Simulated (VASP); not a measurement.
## Quasiparticle energies of Tellurium in VASP

Wanted: how far GW moves the Kohn-Sham levels of Tellurium. The cell has space group P3_121. The start is a cell from a database of measured crystal structures.

Main program and level: VASP 6.6.1; PBE; plane waves and PAW (Te_GW), in the first sound run; inputs show where later runs differ.

The database entry behind the starting cell differs from later determinations by our own check (inner coordinate of an old entry), so it need not match the best structure at ambient conditions.

## Step 1: Set-up

The structure is trigonal, space group P3_121 (No. 152). Conventional cell: a = 4.454 Å, b = 4.454 Å, c = 5.924 Å, α = 90.00°, β = 90.00°, γ = 120.00°. Nearest to Te lie 2 Te at 2.86 Å.

Coordinates:

```cif
data_structure
_symmetry_space_group_name_H-M 'P 1'
_symmetry_Int_Tables_number 1
_cell_length_a 4.4540
_cell_length_b 4.4540
_cell_length_c 5.9240
_cell_angle_alpha 90.000
_cell_angle_beta 90.000
_cell_angle_gamma 120.000
_cell_volume 101.78
loop_
_atom_site_label
_atom_site_type_symbol
_atom_site_fract_x
_atom_site_fract_y
_atom_site_fract_z
_atom_site_occupancy
Te1 Te 0.26900 0.00000 0.33333 1
Te2 Te 0.00000 0.26900 0.66667 1
Te3 Te 0.73100 0.73100 0.00000 1
```

## Step 2: Ground state

The orbitals come from a self-consistent PBE run with a tight EDIFF and a narrow smearing. KPOINTS_OPT adds the bands along a path, which shows whether the mesh holds the band edges.

INCAR reads:

```
SYSTEM = Te
PREC = Accurate
ENCUT = 300
EDIFF = 1E-08
NELM = 100
ISMEAR = 0
SIGMA = 0.01
LREAL = .FALSE.
ALGO = Normal
GGA = PE
NBANDS = 15
LORBIT = 11
LWAVE = .TRUE.
LCHARG = .FALSE.
KPAR = 4
```

POSCAR reads:

```
Te
1.0
    4.4540000000      0.0000000000      0.0000000000
   -2.2270000000      3.8572771485      0.0000000000
    0.0000000000      0.0000000000      5.9240000000
Te
3
Direct
    0.2690000000      0.0000000000      0.3333333333
    0.0000000000      0.2690000000      0.6666666667
    0.7310000000      0.7310000000      0.0000000000
```

KPOINTS reads:

```
Automatic mesh
0
Gamma
3 3 4
0 0 0
```

KPOINTS_OPT reads:

```
Line mode
12
Line-mode
Reciprocal
  0.00000000   0.00000000   0.00000000 GAMMA
  0.50000000   0.00000000   0.00000000 M

  0.50000000   0.00000000   0.00000000 M
  0.33333333   0.33333333   0.00000000 K

  0.33333333   0.33333333   0.00000000 K
  0.00000000   0.00000000   0.00000000 GAMMA

  0.00000000   0.00000000   0.00000000 GAMMA
  0.00000000   0.00000000   0.50000000 A

  0.00000000   0.00000000   0.50000000 A
  0.50000000   0.00000000   0.50000000 L

  0.50000000   0.00000000   0.50000000 L
  0.33333333   0.33333333   0.50000000 H

  0.33333333   0.33333333   0.50000000 H
  0.00000000   0.00000000   0.50000000 A

  0.50000000   0.00000000   0.50000000 L
  0.50000000   0.00000000   0.00000000 M

  0.33333333   0.33333333   0.00000000 K
  0.33333333   0.33333333   0.50000000 H
```

Potentials, in the order of the species: Te_GW (PBE family, release 64).

On the command line:

```bash
> mpirun -np 8 vasp_std
```

Output:

```text
[banner, memory and clock lines left out]
running    8 mpi-ranks, on    1 nodes
 distrk:  each k-point on    2 cores,    4 groups
 distr:  one band on    1 cores,    2 groups

 POSCAR found type information on POSCAR Te
 POSCAR found :  1 types and       3 ions
|                                                                             |
|           W    W    AA    RRRRR   N    N  II  N    N   GGGG   !!!           |
|           W    W   A  A   R    R  NN   N  II  NN   N  G    G  !!!           |
|           W    W  A    A  R    R  N N  N  II  N N  N  G       !!!           |
|           W WW W  AAAAAA  RRRRR   N  N N  II  N  N N  G  GGG   !            |
|           WW  WW  A    A  R   R   N   NN  II  N   NN  G    G                |
|           W    W  A    A  R    R  N    N  II  N    N   GGGG   !!!           |
|                                                                             |
|     For optimal performance we recommend to set                             |
|       NCORE = 2 up to number-of-cores-per-socket                            |
|     NCORE specifies how many cores store one orbital (NPAR=cpu/NCORE).      |
|     This setting can greatly improve the performance of VASP for DFT.       |
|     The default, NCORE=1 might be grossly inefficient on modern             |
|     multi-core architectures or massively parallel machines. Do your        |
|     Unfortunately you need to use the default for GW and RPA                |
|     calculations (for HF NCORE is supported but not extensively tested      |
|     yet).                                                                   |
|                                                                             |

 LDA part: xc-table for (Slater+PW92), standard interpolation
|                                                                             |
|           W    W    AA    RRRRR   N    N  II  N    N   GGGG   !!!           |
|           W    W   A  A   R    R  NN   N  II  NN   N  G    G  !!!           |
|           W    W  A    A  R    R  N N  N  II  N N  N  G       !!!           |
|           W WW W  AAAAAA  RRRRR   N  N N  II  N  N N  G  GGG   !            |
|           WW  WW  A    A  R   R   N   NN  II  N   NN  G    G                |
|           W    W  A    A  R    R  N    N  II  N    N   GGGG   !!!           |
|                                                                             |
|     The number of bands has been changed from the values supplied in        |
|     The orbitals not found in the WAVECAR file will be initialized with     |
|     random numbers, which is usually adequate. For correlated               |
|     calculations, however, you should redo the groundstate calculation.     |
|     I found NBANDS = 15. Now, NBANDS = 16.                                  |
|                                                                             |

 POSCAR, INCAR and KPOINTS ok, starting setup
 FFT: planning ... GRIDC
 FFT: planning ... GRID_SOFT
 FFT: planning ... GRID
 WAVECAR not read
 entering main loop
       N       E                     dE             d eps       ncg     rms          rms(c)
DAV:   1     0.563016482846E+02    0.56302E+02   -0.47336E+03   320   0.591E+02
DAV:   2    -0.577880098327E+01   -0.62080E+02   -0.59019E+02   472   0.123E+02
DAV:   3    -0.924238295020E+01   -0.34636E+01   -0.34503E+01   368   0.314E+01
DAV:   4    -0.944626383631E+01   -0.20388E+00   -0.20386E+00   536   0.878E+00
DAV:   5    -0.944771744923E+01   -0.14536E-02   -0.14536E-02   376   0.793E-01    0.164E+00
DAV:   6    -0.942526426902E+01    0.22453E-01   -0.18125E-02   448   0.796E-01    0.987E-01
DAV:   7    -0.941954364792E+01    0.57206E-02   -0.33364E-02   456   0.107E+00    0.119E-01
DAV:   8    -0.941971643601E+01   -0.17279E-03   -0.56637E-03   416   0.410E-01    0.328E-02
DAV:   9    -0.941977902426E+01   -0.62588E-04   -0.32682E-04   464   0.126E-01    0.171E-02
DAV:  10    -0.941978789965E+01   -0.88754E-05   -0.50995E-05   448   0.406E-02    0.373E-03
DAV:  11    -0.941978771363E+01    0.18602E-06   -0.37939E-06   472   0.116E-02    0.256E-03
DAV:  12    -0.941978780850E+01   -0.94873E-07   -0.52319E-07   440   0.402E-03    0.568E-04
DAV:  13    -0.941978775528E+01    0.53217E-07   -0.10415E-07   456   0.184E-03    0.216E-04
DAV:  14    -0.941978778231E+01   -0.27024E-07   -0.61609E-09   312   0.504E-04    0.871E-05
DAV:  15    -0.941978780199E+01   -0.19686E-07   -0.10054E-09   296   0.285E-04    0.309E-05
DAV:  16    -0.941978780565E+01   -0.36541E-08   -0.29135E-10   248   0.143E-04
   1 F= -.94197878E+01 E0= -.94197878E+01  d E =-.390777E-21
 Start KPOINTS_OPT (optional k-point list driver)
k-point batch [1-10\108]
       N       E                     dE             ncg
DAV:   1     0.824862457323E+03   -0.50200E+03      320
DAV:   2     0.142956523650E+03   -0.68191E+03      440
DAV:   3     0.986868472120E+02   -0.44270E+02      400
DAV:   4     0.961420252749E+02   -0.25448E+01      520
DAV:   5     0.961176990035E+02   -0.24326E-01      408
DAV:   6     0.961170287958E+02   -0.67021E-03      520
DAV:   7     0.961170236277E+02   -0.51681E-05      440
DAV:   8     0.961170234876E+02   -0.14011E-06      528
DAV:   9     0.961170234866E+02   -0.95173E-09      352
[...]
k-point batch [101-108\108]
       N       E                     dE             ncg
DAV:   1     0.142861370590E+04   -0.28329E+04      256
DAV:   2     0.915323576489E+03   -0.51329E+03      368
DAV:   3     0.886661904177E+03   -0.28662E+02      328
DAV:   4     0.885151785021E+03   -0.15101E+01      424
DAV:   5     0.885140766503E+03   -0.11019E-01      336
DAV:   6     0.885140444512E+03   -0.32199E-03      392
DAV:   7     0.885140441580E+03   -0.29323E-05      344
DAV:   8     0.885140441503E+03   -0.77425E-07      416
DAV:   9     0.885140441502E+03   -0.93064E-09      272
 writing wavefunctions
```

The job ended after 13 s (8 MPI ranks of AMD EPYC 7R43, shared host; peak memory 0.96 GiB).

The logs omit lines about the potential files and the build; timing stands in the text.

From OUTCAR (step 2):

```text
ion  position               nearest neighbor table
   1  0.269  0.000  0.333-   3 2.86   2 2.86   3 3.47   3 3.47   2 3.47   2 3.47
   2  0.000  0.269  0.667-   3 2.86   1 2.86   3 3.47   3 3.47   1 3.47   1 3.47
   3  0.731  0.731  0.000-   1 2.86   2 2.86   1 3.47   2 3.47   2 3.47   1 3.47

  LATTYP: Found a hexagonal cell.
 ALAT       =     4.4540000000
 C/A-ratio  =     1.3300404131

 Subroutine GETGRP returns: Found  6 space group operations
 (whereof  2 operations were pure point group operations)

The static configuration has the point symmetry C_2 .
 The point group associated with its full space group is D_3 .

 Found     10 irreducible k-points:

   k-points           NKPTS =     10   k-points in BZ     NKDIM =     10   number of bands    NBANDS=     16

   dimension x,y,z NGX =    28 NGY =   28 NGZ =   36
   dimension x,y,z NGXF=    56 NGYF=   56 NGZF=   72

   ENCUT  =  300.0 eV  22.05 Ry    4.70 a.u.   6.29  6.29  8.37*2*pi/ulx,y,z

   NELECT =      18.0000    total number of electrons

 k-points in reciprocal lattice and weights: Automatic mesh
   0.00000000  0.00000000  0.00000000       0.028
   0.33333333  0.00000000  0.00000000       0.167
   0.33333333  0.33333333  0.00000000       0.056
   0.00000000  0.00000000  0.25000000       0.056
   0.33333333  0.00000000  0.25000000       0.167
   0.00000000  0.33333333  0.25000000       0.167
   0.33333333  0.33333333  0.25000000       0.111
   0.00000000  0.00000000  0.50000000       0.028
   0.33333333  0.00000000  0.50000000       0.167
   0.33333333  0.33333333  0.50000000       0.056

 average (electrostatic) potential at core
       1 -89.0433       2 -89.0433       3 -89.0433

 E-fermi :   6.0227

 k-point     1 :       0.0000    0.0000    0.0000
  band No.  band energies     occupation
    ...
      5       3.2026      2.00000
      6       3.2026      2.00000
      7       4.2759      2.00000
      8       4.2759      2.00000
      9       5.1101      2.00000
     10       6.9519      0.00000
     11       6.9519      0.00000
     12       7.5522      0.00000
     13      10.9532      0.00000
     14      10.9532      0.00000
    ...

 k-point     2 :       0.3333    0.0000    0.0000
  band No.  band energies     occupation
    ...
      5       1.7509      2.00000
      6       2.3491      2.00000
      7       3.5824      2.00000
      8       4.9945      2.00000
      9       5.1468      2.00000
     10       6.7872      0.00000
     11       6.9474      0.00000
     12       8.7072      0.00000
     13       9.2940      0.00000
     14      11.9213      0.00000
    ...

 k-point     3 :       0.3333    0.3333    0.0000
  band No.  band energies     occupation
    ...
      5       1.4620      2.00000
      6       2.8727      2.00000
      7       2.8727      2.00000
      8       3.0166      2.00000
      9       3.2478      2.00000
     10       8.8154      0.00000
     11       8.8154      0.00000
     12       9.1159      0.00000
     13      10.8238      0.00000
     14      11.8011      0.00000
    ...

  Total        0.8076186      0.8076186      0.6923368     -0.0000000     -0.0000000      0.0000000
  in kB       12.7136658     12.7136658     10.8988802     -0.0000000     -0.0000000      0.0000000
  external PRESSURE =      12.1087373 kB  Pullay stress =       0.0000000 kB

  energy-cutoff  :      300.00
  volume of cell :      101.78
      direct lattice vectors                 reciprocal lattice vectors
     4.454000000  0.000000000  0.000000000     0.224517288  0.129625117  0.000000000
    -2.227000000  3.857277149  0.000000000     0.000000000  0.259250233  0.000000000
     0.000000000  0.000000000  5.924000000     0.000000000  0.000000000  0.168804862

 POSITION                                       TOTAL-FORCE (eV/Angst)
 -----------------------------------------------------------------------------------
      1.19813      0.00000      1.97467         0.148119      0.000000      0.000000
     -0.59906      1.03761      3.94933        -0.074060      0.128275     -0.000000
      1.62794      2.81967      0.00000        -0.074060     -0.128275     -0.000000
 -----------------------------------------------------------------------------------
    total drift:                                0.000000     -0.000000      0.000000

  FREE ENERGIE OF THE ION-ELECTRON SYSTEM (eV)
  ---------------------------------------------------
  free  energy   TOTEN  =        -9.4197878056 eV

  energy  without entropy=       -9.4197878056  energy(sigma->0) =       -9.41978781

 total charge
# of ion       s       p       d       tot
------------------------------------------
    1        1.670   2.333   0.083   4.086
    2        1.670   2.333   0.083   4.086
    3        1.670   2.333   0.083   4.086
--------------------------------------------------
tot          5.010   6.999   0.248  12.257

[... 3 further parts left out ...]
```

Numbers from this step:

```
free energy (TOTEN)               : -9.420 eV
Fermi energy                      : 6.023 eV
pressure                          : 1.211 GPa
least gap on mesh and path        : 0.1381 eV
least direct gap on mesh and path : 0.1536 eV
```

The highest empty bands on the path are converged less tightly, to about 0.1 eV. Electronic bands along the path, in eV, zero at the valence-band top; v1 is the highest filled band, c1 the lowest empty one:

```
          point     v4     v3     v2     v1    c1    c2    c3    c4
              Γ  -2.77  -1.70  -1.70  -0.86  0.98  0.98  1.58  4.98
0.55 of the way  -3.48  -1.79  -0.99  -0.83  0.81  1.02  2.10  3.64
              M  -3.62  -3.54  -1.05  -0.83  0.82  0.88  2.93  3.70
0.45 of the way  -3.49  -3.42  -1.83  -1.78  1.62  1.93  3.53  3.60
              K  -3.10  -3.10  -2.96  -2.73  2.84  2.84  3.14  4.85
0.45 of the way  -3.09  -2.00  -1.57  -1.55  1.65  1.71  2.00  4.21
              Γ  -2.77  -1.70  -1.70  -0.86  0.98  0.98  1.58  4.98
0.45 of the way  -2.53  -1.54  -1.51  -0.88  0.68  0.73  1.13  4.44
              A  -2.69  -1.34  -1.05  -1.05  0.44  0.46  0.46  4.01
0.45 of the way  -3.08  -2.05  -1.89  -1.41  1.18  1.67  2.14  4.44
              L  -3.66  -2.48  -2.14  -0.22  0.71  1.93  2.53  4.54
0.55 of the way  -4.48  -1.38  -1.21  -0.11  0.67  1.50  1.93  5.00
              H  -5.04  -0.99  -0.02  -0.02  0.14  1.30  1.30  5.91
0.55 of the way  -3.60  -2.05  -1.79  -0.83  0.70  2.07  2.22  4.61
              A  -2.69  -1.34  -1.05  -1.05  0.44  0.46  0.46  4.01
      jump to L  -3.66  -2.48  -2.14  -0.22  0.71  1.93  2.53  4.54
0.55 of the way  -3.64  -2.25  -1.64  -1.42  1.10  1.78  2.77  3.58
              M  -3.62  -3.54  -1.05  -0.83  0.82  0.88  2.93  3.70
      jump to K  -3.10  -3.10  -2.96  -2.73  2.84  2.84  3.14  4.85
0.45 of the way  -4.12  -2.69  -1.72  -1.29  1.91  2.46  2.51  5.24
              H  -5.04  -0.99  -0.02  -0.02  0.14  1.30  1.30  5.91
```

The cell has a gap of 0.138 eV on mesh and path. Spin-orbit coupling is left out, which can shift or reorder these edges. Forces of up to 0.15 eV/Å remain in these settings.

## Step 3: Empty bands, functional PBE

The next step needs empty bands that the ground-state run didn't converge, so the Hamiltonian is diagonalised exactly for NBANDS bands, in a single step. LOPTICS writes the k-derivatives of the orbitals (WAVEDER), which give the long-wavelength limit of the screening.

INCAR reads:

```
SYSTEM = Te
PREC = Accurate
ENCUT = 300
ISMEAR = 0
SIGMA = 0.01
LREAL = .FALSE.
GGA = PE
NBANDS = 520
ALGO = Exact
NELM = 1
LWAVE = .TRUE.
LCHARG = .FALSE.
LOPTICS = .TRUE.
NEDOS = 1000
CSHIFT = 0.1
```

POSCAR is that of step 2.

KPOINTS is that of step 2.

On the command line:

```bash
> mpirun -np 8 vasp_std
```

Output:

```text
[banner, memory and clock lines left out]
running    8 mpi-ranks, on    1 nodes
 distrk:  each k-point on    8 cores,    1 groups
 distr:  one band on    1 cores,    8 groups

 POSCAR found type information on POSCAR Te
 POSCAR found :  1 types and       3 ions
 [... a notice as in an earlier step ...]

 LDA part: xc-table for (Slater+PW92), standard interpolation
 found WAVECAR, reading the header
  number of bands has changed, file:    16 present:   520
  trying to continue reading WAVECAR, but it might fail
 POSCAR, INCAR and KPOINTS ok, starting setup
 FFT: planning ... GRIDC
 FFT: planning ... GRID_SOFT
 FFT: planning ... GRID
 reading WAVECAR
 random initialization beyond band           16
 the WAVECAR file was read successfully
 initial charge from wavefunction
 entering main loop
       N       E                     dE             d eps       ncg     rms          rms(c)
DIA:   1    -0.941978780593E+01   -0.94198E+01    0.00000E+00     0   0.000E+00
   1 F= -.94197878E+01 E0= -.94197878E+01  d E =-.232264E-21
 writing wavefunctions
 optical routines
 imaginary and real dielectric function
 recalculating local potential from charge density
 direction            1
 direction            2
 direction            3
```

The job ended after 13 s (8 MPI ranks; peak memory 1.1 GiB).

Parts of OUTCAR (step 3):

```text
 Found     10 irreducible k-points:

   k-points           NKPTS =     10   k-points in BZ     NKDIM =     10   number of bands    NBANDS=    520

   NELECT =      18.0000    total number of electrons

 E-fermi :   6.0469

  Total        0.8075721      0.8075721      0.6923044      0.0000000     -0.0000000      0.0000000
  in kB       12.7129344     12.7129344     10.8983710      0.0000000     -0.0000000      0.0000000
  external PRESSURE =      12.1080799 kB  Pullay stress =       0.0000000 kB

 POSITION                                       TOTAL-FORCE (eV/Angst)
 -----------------------------------------------------------------------------------
      1.19813      0.00000      1.97467         0.148121      0.000000     -0.000000
     -0.59906      1.03761      3.94933        -0.074061      0.128277      0.000000
      1.62794      2.81967      0.00000        -0.074061     -0.128277     -0.000000
 -----------------------------------------------------------------------------------
    total drift:                                0.000000     -0.000000      0.000000

  FREE ENERGIE OF THE ION-ELECTRON SYSTEM (eV)
  ---------------------------------------------------
  free  energy   TOTEN  =        -9.4197878059 eV

  energy  without entropy=       -9.4197878059  energy(sigma->0) =       -9.41978781

 plasma frequency squared (from intraband transitions) (eV^2)
  --------------------------------------------------------------------------------------
       0.000      -0.000       0.000
       0.000       0.000       0.000
       0.000       0.000       0.000

[... 15 parts as in an earlier step ...]
```

The gap is read on the k-mesh alone, so it is an upper bound where the band edges lie off the mesh.

A gap read on the k-mesh alone can miss the band edges.

This step gave:

* gap on the k-mesh: 0.1536 eV
* least direct gap on the k-mesh: 0.1536 eV

WAVECAR now holds 520 bands for 18 electrons. Its independent-particle dielectric tensor has xx, yy, zz = 1391.1, 1391.1, 61.2 on this mesh, which isn't tested for convergence in mesh or bands and lacks local fields. A value this large is set by the few k points at the smallest gap, and it enters the screening of any GW step.

[end of part 1 of 4]

[Lines on the potential files, build, host, timing and source positions are cut from VASP's logs without a mark.]

[Logs are printed without paths, hosts, clocks, repeated set-up lines and the standing remarks that a program may print on its own settings, such as how far it seeks lower states.]

[Hosts, paths, dates, database ids (printed as entryN), source tags and the programs' standing remarks are cut or masked in the printed files.]

[Pressures printed for these runs are not shown converged in the cutoff: they can be off by several GPa and have the wrong sign.]

[In band tables of VASP the shares of atoms and orbitals are scaled to a sum of 1 inside the atoms' spheres.]
